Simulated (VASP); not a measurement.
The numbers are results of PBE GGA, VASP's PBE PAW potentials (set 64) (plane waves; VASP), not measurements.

A VASP calculation is set up with these files.

**POSCAR**
```
Si
1.0
  0.0000000000   2.5451085998   2.5451085998
  2.5451085998   0.0000000000   2.5451085998
  2.5451085998   2.5451085998   0.0000000000
Si
2
Cartesian
  2.5451085998   2.5451085998   5.0902171996
  1.2725542999   1.2725542999   1.2725542999
```

File KPOINTS:
```
Automatic
0
G
9 9 9
0 0 0
```

**INCAR**
```
LASPH  =  .TRUE.
ISIF  =  3
PREC  =  Accurate
EDIFF  =  1E-6
NSW  =  40
SIGMA  =  0.05   # width (eV)
SYSTEM  =  Si
ALGO  =  Normal   # blocked Davidson
ISMEAR  =  0
PSTRESS  =  300   # kbar
IBRION  =  2   # conjugate gradients
LCHARG  =  .FALSE.
LWAVE  =  .FALSE.
ENCUT  =  500   # plane-wave cut-off (eV)
EDIFFG  =  -0.02   # ionic stop
NELM  =  100   # most electronic steps
LREAL  =  .FALSE.
GGA  =  PE
```

POTCAR, in this order: Si (PBE.64 set). Program: vasp_std.

The run wrote:

File OSZICAR:
```
       N       E                     dE             d eps       ncg     rms          rms(c)
DAV:   1     0.842191299152E+01    0.84219E+01   -0.34015E+03   560   0.768E+02
DAV:   2    -0.103500464436E+02   -0.18772E+02   -0.18288E+02   856   0.857E+01
DAV:   3    -0.105507572484E+02   -0.20071E+00   -0.20071E+00   664   0.116E+01
DAV:   4    -0.105517237338E+02   -0.96649E-03   -0.96649E-03   952   0.884E-01
DAV:   5    -0.105517240044E+02   -0.27058E-06   -0.27058E-06   728   0.143E-02    0.627E+00
DAV:   6    -0.103231641166E+02    0.22856E+00   -0.16710E-01   624   0.219E+00    0.391E+00
DAV:   7    -0.102306336188E+02    0.92530E-01   -0.27281E-01   664   0.293E+00    0.461E-01
DAV:   8    -0.102314085806E+02   -0.77496E-03   -0.66013E-03   656   0.636E-01    0.903E-02
DAV:   9    -0.102315337349E+02   -0.12515E-03   -0.12820E-04   872   0.102E-01    0.693E-02
DAV:  10    -0.102315562360E+02   -0.22501E-04   -0.32767E-05   640   0.431E-02    0.212E-02
DAV:  11    -0.102315557473E+02    0.48868E-06   -0.56556E-07   728   0.563E-03
   1 F= -.40576553E+01 E0= -.40576377E+01  d E =-.405766E+01
```

### OUTCAR
```
------------------------ aborting loop because EDIFF is reached ----------------------------------------
  FORCE on cell =-STRESS in cart. coord.  units (eV):
  Direction    XX          YY          ZZ          XY          YZ          ZX
  --------------------------------------------------------------------------------------
  Total        6.1677466      6.1677466      6.1677466     -0.0000000      0.0000000      0.0000000
  in kB      299.7009735    299.7009735    299.7009735     -0.0000000      0.0000000      0.0000000
  external PRESSURE =      -0.2990265 kB  Pullay stress =     300.0000000 kB
  volume of cell :       32.97
      direct lattice vectors                 reciprocal lattice vectors
     0.000000000  2.545108600  2.545108600    -0.196455271  0.196455271  0.196455271
     2.545108600  0.000000000  2.545108600     0.196455271 -0.196455271  0.196455271
     2.545108600  2.545108600  0.000000000     0.196455271  0.196455271 -0.196455271
 POSITION                                       TOTAL-FORCE (eV/Angst)
 -----------------------------------------------------------------------------------
      0.00000      0.00000      0.00000         0.000000      0.000000      0.000000
      1.27255      1.27255      1.27255        -0.000000     -0.000000     -0.000000
 -----------------------------------------------------------------------------------
    total drift:                                0.000000      0.000000     -0.000000
  FREE ENERGIE OF THE ION-ELECTRON SYSTEM (eV)
  ---------------------------------------------------
  free  energy   TOTEN  =       -10.2315557473 eV

  energy  without entropy=      -10.2315205690  energy(sigma->0) =      -10.23153816
  enthalpy is  TOTEN    =        -4.0576552868 eV   P V=        6.1739004605

 reached required accuracy - stopping structural energy minimisation
```
(Selected blocks of OUTCAR.)

**OUTCAR**
```
 val. band max:        7.9759448335   @ k =   0.0000   0.0000   0.0000

 cond. band min:       8.1251121231   @ k =   0.4444   0.4444   0.0000


 Fermi energy:         8.0455691812

 k-point     1 :       0.0000    0.0000    0.0000
  band No.  band energies     occupation
      1      -5.4366      2.00000
      2       7.9759      1.95108
      3       7.9759      1.95108
      4       7.9759      1.95108
      5      10.5949      0.00000
      6      10.5949      0.00000
      7      10.5949      0.00000
      8      13.7251      0.00000

 k-point     2 :       0.1111    0.0000    0.0000
  band No.  band energies     occupation
      1      -5.2465      2.00000
      2       6.5329      2.00000
      3       7.6874      2.00000
      4       7.6874      2.00000
      5      10.8841      0.00000
      6      11.0190      0.00000
      7      11.0190      0.00000
      8      14.5437      0.00000

 k-point     3 :       0.2222    0.0000    0.0000
  band No.  band energies     occupation
      1      -4.6849      2.00000
      2       4.1911      2.00000
      3       7.1974      2.00000
      4       7.1974      2.00000
      5      10.7066      0.00000
      6      11.5687      0.00000
      7      11.5687      0.00000
      8      15.0607      0.00000

 k-point     4 :       0.3333    0.0000    0.0000
  band No.  band energies     occupation
      1      -3.7944      2.00000
      2       1.9753      2.00000
      3       6.8228      2.00000
      4       6.8228      2.00000
      5      10.4036      0.00000
      6      11.4576      0.00000
      7      11.4576      0.00000
      8      16.2407      0.00000

 k-point     5 :       0.4444    0.0000    0.0000
  band No.  band energies     occupation
      1      -2.7906      2.00000
      2       0.2841      2.00000
      3       6.6330      2.00000
      4       6.6330      2.00000
      5      10.2269      0.00000
      6      11.1955      0.00000
      7      11.1955      0.00000
...
```

The compound is Si in the diamond structure. It was relaxed first under an external pressure of 30 GPa. Real silicon turns into denser, metallic phases well below this pressure, so the diamond structure is hypothetical here, held by the small cell and its symmetry.
